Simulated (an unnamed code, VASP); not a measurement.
# Cross-check of Sc2CCl2 (Sc2CCl2 MXene monolayer) between VASP and the unnamed code, part 2 of 2

Wanted: the spread between two codes on one cell, functional and k mesh. Of the first pair: The structure shown is the start of the unnamed-code relaxation below; VASP solves that cell, so the two are compared at the walk's first step.

VASP 6.6.1 and the unnamed code.

So far: Set-up; the unnamed code: relaxation, LDA.

**3. VASP: single point, LDA, start cell, pair 1**

Level of this step: LDA; plane waves and PAW (Cl, Sc_sv, C) (VASP).

The same cell, functional (in two slightly different forms), mesh and smearing now go to VASP, with its own data sets.

Lines of VASP's logs that name or quote its potential files are left out.

File INCAR:

```
SYSTEM = Sc2CCl2
PREC = Accurate
ENCUT = 520
EDIFF = 1E-06
NELM = 120
ISMEAR = -1
SIGMA = 0.05
LREAL = .FALSE.
ALGO = Normal
GGA = CA
NBANDS = 26
LASPH = .TRUE.
LORBIT = 11
LWAVE = .FALSE.
LCHARG = .FALSE.
ISIF = 2
LDIPOL = .TRUE.
IDIPOL = 3
DIPOL = 0.5 0.5 0.5
LVHAR = .TRUE.
GGA_COMPAT = .FALSE.
EFERMI = MIDGAP
NELMDL = -8
KPAR = 2
```

File POSCAR:

```
Sc2CCl2
1.0
    3.2260800000      0.0000000000      0.0000000000
   -1.6130400000      2.7938670000      0.0000000000
    0.0000000000      0.0000000000     43.0291260000
Cl Sc C
2 2 1
Direct
    0.3333333333      0.6666666667      0.4299413379
    0.6666666667      0.3333333333      0.5700586621
    0.6666666667      0.3333333333      0.4704171309
    0.3333333333      0.6666666667      0.5295828691
    0.0000000000      0.0000000000      0.5000000000
```

File KPOINTS:

```
Automatic mesh
0
Gamma
12 12 1
0 0 0
```

Potentials, in the order of the species: Cl, Sc_sv and C (LDA family, release 64).

Run with:

```console
$ mpirun -np 2 vasp_std
```

Numbers of over 12 decimals in the logs are rounded to 6 here.

Log:

```text
[banner, memory and clock lines left out]
running    2 mpi-ranks, on    1 nodes
 distrk:  each k-point on    1 cores,    2 groups
 distr:  one band on    1 cores,    1 groups

 POSCAR found type information on POSCAR ClScC
 POSCAR found :  3 types and       5 ions
 LDA part: xc-table for (Slater(with rela. corr.)+CA(PZ))
 , standard interpolation
 POSCAR, INCAR and KPOINTS ok, starting setup
 FFT: planning ... GRIDC
 FFT: planning ... GRID_SOFT
 FFT: planning ... GRID
 WAVECAR not read
 entering main loop
       N       E                     dE             d eps       ncg     rms          rms(c)
DAV:   1     0.608720954411E+03    0.60872E+03   -0.16452E+04  1204   0.119E+03
DAV:   2     0.449409509711E+02   -0.56378E+03   -0.55400E+03  1500   0.473E+02
DAV:   3    -0.369982792368E+02   -0.81939E+02   -0.77842E+02  1662   0.181E+02
DAV:   4    -0.435607242297E+02   -0.65624E+01   -0.63307E+01  1560   0.436E+01
DAV:   5    -0.438859926761E+02   -0.32527E+00   -0.32436E+00  1616   0.104E+01
DAV:   6    -0.438913131178E+02   -0.53204E-02   -0.53170E-02  1680   0.154E+00
DAV:   7    -0.438914333959E+02   -0.12028E-03   -0.12024E-03  1624   0.287E-01
DAV:   8    -0.438914382357E+02   -0.48398E-05   -0.48390E-05  1680   0.604E-02    0.196E+01
DAV:   9    -0.363065214728E+02    0.75849E+01   -0.45874E+01  1814   0.485E+01    0.769E+00
DAV:  10    -0.360419613898E+02    0.26456E+00   -0.24066E+00  1648   0.138E+01    0.443E+00
DAV:  11    -0.359149985637E+02    0.12696E+00   -0.46220E-01  1296   0.418E+00    0.719E-01
DAV:  12    -0.359060345511E+02    0.89640E-02   -0.61438E-02  1624   0.152E+00    0.668E-01
DAV:  13    -0.359057004974E+02    0.33405E-03   -0.25115E-03  1496   0.379E-01    0.579E-01
DAV:  14    -0.359043371403E+02    0.13634E-02   -0.87237E-03  1520   0.744E-01    0.236E-01
[...]
DAV:  22    -0.359066104884E+02   -0.10688E-03   -0.22489E-06  1018   0.119E-02    0.627E-03
DAV:  23    -0.359066970700E+02   -0.86582E-04   -0.40466E-06  1056   0.101E-02    0.520E-03
DAV:  24    -0.359067062925E+02   -0.92225E-05   -0.79195E-07   980   0.688E-03    0.239E-03
DAV:  25    -0.359067290411E+02   -0.22749E-04   -0.75227E-07   900   0.624E-03    0.177E-03
DAV:  26    -0.359067321774E+02   -0.31364E-05   -0.26075E-07   948   0.447E-03    0.712E-04
DAV:  27    -0.359067335084E+02   -0.13310E-05   -0.64586E-08   724   0.295E-03    0.767E-04
DAV:  28    -0.359067392422E+02   -0.57338E-05   -0.17578E-07   788   0.222E-03    0.492E-04
DAV:  29    -0.359067394541E+02   -0.21192E-06   -0.40021E-08   796   0.235E-03
   1 F= -.35906739E+02 E0= -.35906120E+02  d E =-.123914E-02
```

OUTCAR, selected parts (step 3):

```text
ion  position               nearest neighbor table
   1  0.333  0.667  0.430-   3 2.55   3 2.55   3 2.55
   2  0.667  0.333  0.570-   4 2.55   4 2.55   4 2.55
   3  0.667  0.333  0.470-   5 2.26   5 2.26   5 2.26   1 2.55   1 2.55   1 2.55   4 3.15   4 3.15
                             4 3.15
   4  0.333  0.667  0.530-   5 2.26   5 2.26   5 2.26   2 2.55   2 2.55   2 2.55   3 3.15   3 3.15
                             3 3.15
   5  0.000  0.000  0.500-   4 2.26   3 2.26   4 2.26   3 2.26   3 2.26   4 2.26

  LATTYP: Found a hexagonal cell.
 ALAT       =     3.2260800000
 C/A-ratio  =    13.3378980062

 Subroutine GETGRP returns: Found 12 space group operations
 (whereof 12 operations were pure point group operations)

The static configuration has the point symmetry D_3d.

 Found     19 irreducible k-points:

   k-points           NKPTS =     19   k-points in BZ     NKDIM =     19   number of bands    NBANDS=     26

   dimension x,y,z NGX =    24 NGY =   24 NGZ =  320
   dimension x,y,z NGXF=    48 NGYF=   48 NGZF=  640

   ENCUT  =  520.0 eV  38.22 Ry    6.18 a.u.   6.00  6.00 80.01*2*pi/ulx,y,z

   NELECT =      40.0000    total number of electrons

 k-points in reciprocal lattice and weights: Automatic mesh
   0.00000000  0.00000000  0.00000000       0.007
   0.08333333  0.00000000  0.00000000       0.042
   0.16666667  0.00000000  0.00000000       0.042
   0.25000000  0.00000000  0.00000000       0.042
   0.33333333  0.00000000  0.00000000       0.042
   0.41666667  0.00000000  0.00000000       0.042
   0.50000000  0.00000000  0.00000000       0.021
   0.08333333  0.08333333  0.00000000       0.042
   0.16666667  0.08333333  0.00000000       0.083
[...]
0.33333333  0.25000000  0.00000000       0.083
   0.33333333  0.33333333  0.00000000       0.014

 dipolmoment           0.000000      0.000000     -0.000000 electrons x Angstroem

 average (electrostatic) potential at core
       1-103.2308       2-103.2308       3 -53.2012       4 -53.2012       5 -60.4082

 E-fermi :  -3.5796

 k-point     1 :       0.0000    0.0000    0.0000
  band No.  band energies     occupation
    ...
     16      -5.6435      2.00000
     17      -5.6435      2.00000
     18      -5.3877      2.00000
     19      -3.7239      1.89440
     20      -3.7239      1.89440
     21      -1.7312      0.00000
     22      -1.2158      0.00000
     23      -1.2158      0.00000
     24       0.1178      0.00000
     25       0.1279      0.00000
    ...

 k-point     2 :       0.0833    0.0000    0.0000
  band No.  band energies     occupation
    ...
     16      -5.8870      2.00000
     17      -5.7027      2.00000
     18      -5.2902      2.00000
     19      -4.0317      1.99976
     20      -3.7958      1.97385
     21      -1.6813      0.00000
     22      -1.3450      0.00000
     23      -1.0909      0.00000
     24      -0.0378      0.00000
     25       0.1180      0.00000
    ...

 k-point     3 :       0.1667    0.0000    0.0000
  band No.  band energies     occupation
    ...
     16      -5.9775      2.00000
     17      -5.8624      2.00000
     18      -5.2358      2.00000
     19      -4.6111      2.00000
     20      -3.9291      1.99816
     21      -2.0140      0.00000
     22      -1.2023      0.00000
     23      -0.7548      0.00000
     24      -0.1898      0.00000
     25       0.1174      0.00000
    ...

  Total        4.6815794      4.6815786     -3.3022878      0.0000000     -0.0000000      0.0000000
  in kB       19.3401391     19.3401358    -13.6421280      0.0000000     -0.0000000      0.0000000
  external PRESSURE =       8.3460490 kB  Pullay stress =       0.0000000 kB

  energy-cutoff  :      520.00
  volume of cell :      387.83
      direct lattice vectors                 reciprocal lattice vectors
     3.226080000  0.000000000  0.000000000     0.309973714  0.178963422  0.000000000
    -1.613040000  2.793867000  0.000000000     0.000000000  0.357926845  0.000000000
     0.000000000  0.000000000 43.029126000     0.000000000  0.000000000  0.023240072

 POSITION                                       TOTAL-FORCE (eV/Angst)
 -----------------------------------------------------------------------------------
     -0.00000      1.86258     18.50000        -0.000000     -0.000000      0.493446
      1.61304      0.93129     24.52913         0.000000      0.000000     -0.493446
      1.61304      0.93129     20.24164        -0.000000      0.000000      0.112978
     -0.00000      1.86258     22.78749         0.000000      0.000000     -0.112978
      0.00000      0.00000     21.51456        -0.000000      0.000000      0.000000
 -----------------------------------------------------------------------------------
    total drift:                               -0.000000      0.000000     -0.000000

  FREE ENERGIE OF THE ION-ELECTRON SYSTEM (eV)
  ---------------------------------------------------
  free  energy   TOTEN  =       -35.9067394541 eV

  energy  without entropy=      -35.9055003154  energy(sigma->0) =      -35.90611988

 vacuum level on the upper side and lower side of the slab         2.144         2.144

 total charge
# of ion       s       p       d       tot
------------------------------------------
    1        1.600   3.542   0.000   5.143
    2        1.600   3.542   0.000   5.143
    3        2.220   6.244   1.194   9.658
    4        2.220   6.244   1.194   9.658
    5        0.874   1.508   0.000   2.381
--------------------------------------------------
tot          8.515  21.079   2.388  31.982

[... 3 further parts left out ...]
```

**4. Differences**

Known differences besides the potentials themselves: the two LDA forms differ slightly; the unnamed code cuts the interaction across the vacuum, VASP repeats the sheet with a dipole correction (LDIPOL); the cutoff is 420 eV in the unnamed code and 520 eV in VASP; VASP's log shows a relativistic correction to its local exchange, the unnamed code's none. Total energies have different zeros and are not compared.

Forces (eV/Å; atoms numbered as in POSCAR):

| atom | unnamed code x, y, z | VASP x, y, z |
| --- | --- | --- |
| Cl1 | 0.000, 0.000, 0.533 | 0.000, 0.000, 0.493 |
| Cl2 | 0.000, 0.000, -0.533 | 0.000, 0.000, -0.493 |
| Sc3 | 0.000, 0.000, 0.148 | 0.000, 0.000, 0.113 |
| Sc4 | 0.000, 0.000, -0.148 | 0.000, 0.000, -0.113 |
| C5 | 0.000, 0.000, 0.000 | 0.000, 0.000, 0.000 |

The forces differ by 19 meV/Å r.m.s., which is 10.4 % of the r.m.s. force of 0.185 eV/Å (both taken over all components). Where the cell holds vacuum, a pressure given here is an average over it and none of the material.

**5. The unnamed code: relaxation, LDA**

This run makes the geometry at which the two programs are then compared.

The structure compared here is the end of the unnamed-code relaxation.

This is the run of step 2 again, met here at its other cell.

**6. VASP: single point, LDA, relaxed cell, pair 2**

The same cell, functional (in two slightly different forms), mesh and smearing now go to VASP, with its own data sets.

INCAR is that of step 3.

File POSCAR:

```
Sc2CCl2
1.0
    3.3637846560      0.0000000000      0.0000000000
   -1.6818923280      2.9131229650      0.0000000000
    0.0000000000      0.0000000000     43.0291262556
Cl Sc C
2 2 1
Direct
    0.3333333333      0.6666666667      0.4337757145
    0.6666666667      0.3333333333      0.5662242855
    0.6666666667      0.3333333333      0.4717558196
    0.3333333333      0.6666666667      0.5282441804
    0.0000000000      0.0000000000      0.5000000000
```

KPOINTS is that of step 3.

Run with:

```console
$ mpirun -np 2 vasp_std
```

Log:

```text
[... set-up lines as in an earlier step ...]
 entering main loop
       N       E                     dE             d eps       ncg     rms          rms(c)
DAV:   1     0.577310465406E+03    0.57731E+03   -0.16204E+04  1236   0.117E+03
DAV:   2     0.501064096983E+02   -0.52720E+03   -0.51412E+03  1476   0.468E+02
DAV:   3    -0.371186024316E+02   -0.87225E+02   -0.83286E+02  1662   0.181E+02
DAV:   4    -0.439091209746E+02   -0.67905E+01   -0.67570E+01  1592   0.451E+01
[...]
DAV:  27    -0.361890872394E+02   -0.36874E-05   -0.97442E-08   836   0.363E-03    0.298E-04
DAV:  28    -0.361890887609E+02   -0.15215E-05   -0.67620E-08   748   0.190E-03    0.195E-04
DAV:  29    -0.361890892622E+02   -0.50130E-06   -0.29276E-08   716   0.210E-03
   1 F= -.36189089E+02 E0= -.36189066E+02  d E =-.468288E-04
```

Hardware: 2 MPI ranks of Intel Xeon Platinum 8559C (Emerald Rapids), shared host.

Parts of OUTCAR (step 6):

```text
  Total        0.2332358      0.2332358      0.2484828     -0.0000000     -0.0000000      0.0000000
  in kB        0.8862501      0.8862501      0.9441856     -0.0000000     -0.0000000      0.0000000
  external PRESSURE =       0.9055619 kB  Pullay stress =       0.0000000 kB

 POSITION                                       TOTAL-FORCE (eV/Angst)
 -----------------------------------------------------------------------------------
     -0.00000      1.94208     18.66499         0.000000      0.000000     -0.041834
      1.68189      0.97104     24.36414         0.000000      0.000000      0.041834
      1.68189      0.97104     20.29924        -0.000000     -0.000000     -0.023240
     -0.00000      1.94208     22.72989        -0.000000      0.000000      0.023240
      0.00000      0.00000     21.51456         0.000000      0.000000     -0.000000
 -----------------------------------------------------------------------------------
    total drift:                                0.000000      0.000000     -0.000000

  FREE ENERGIE OF THE ION-ELECTRON SYSTEM (eV)
  ---------------------------------------------------
  free  energy   TOTEN  =       -36.1890892622 eV

  energy  without entropy=      -36.1890424334  energy(sigma->0) =      -36.18906585

[... 1 part as in an earlier step ...]

[... 2 further parts left out ...]
[key lines of the parts left out:]
E-fermi :  -3.7002
```

**7. Side by side**

Compared:

| quantity | unnamed code | VASP | difference |
| --- | --- | --- | --- |
| gap on the k mesh (eV) | 0.699 | 0.688 | +0.011 |

The largest component of a force difference here is 41 meV/Å. A gap on the mesh is an upper bound, since the band edges may lie between its points. Where the cell holds vacuum, a pressure given here is an average over it and none of the material.

**8. Summary of results**

| Item | Value |
| --- | --- |
| r.m.s. force difference (single point, LDA, start cell, pair 1) | 19 meV/Å |
| r.m.s. force difference (single point, LDA, relaxed cell, pair 2) | 17 meV/Å |

In words: The r.m.s. force difference is 19 meV/Å (single point, LDA, start cell, pair 1), beyond the 12 meV/Å picked in this series as the mark of a large difference. What causes the difference of the single point, LDA, start cell, pair 1 pair stays open here. What causes the difference of the single point, LDA, relaxed cell, pair 2 pair stays open here. Such differences can come from data sets, numerical settings and the points named under the comparisons, not from the functional's error against experiment.

[Lines on the potential files, build, host, timing and source positions are cut from VASP's logs without a mark.]

[Logs are printed without paths, hosts, clocks, repeated set-up lines and the standing remarks that a program may print on its own settings, such as how far it seeks lower states.]

[Hosts, paths, dates, database ids (printed as entryN), source tags and the programs' standing remarks are cut or masked in the printed files.]

[VASP runs that did not converge can be left out without a line of their own.]
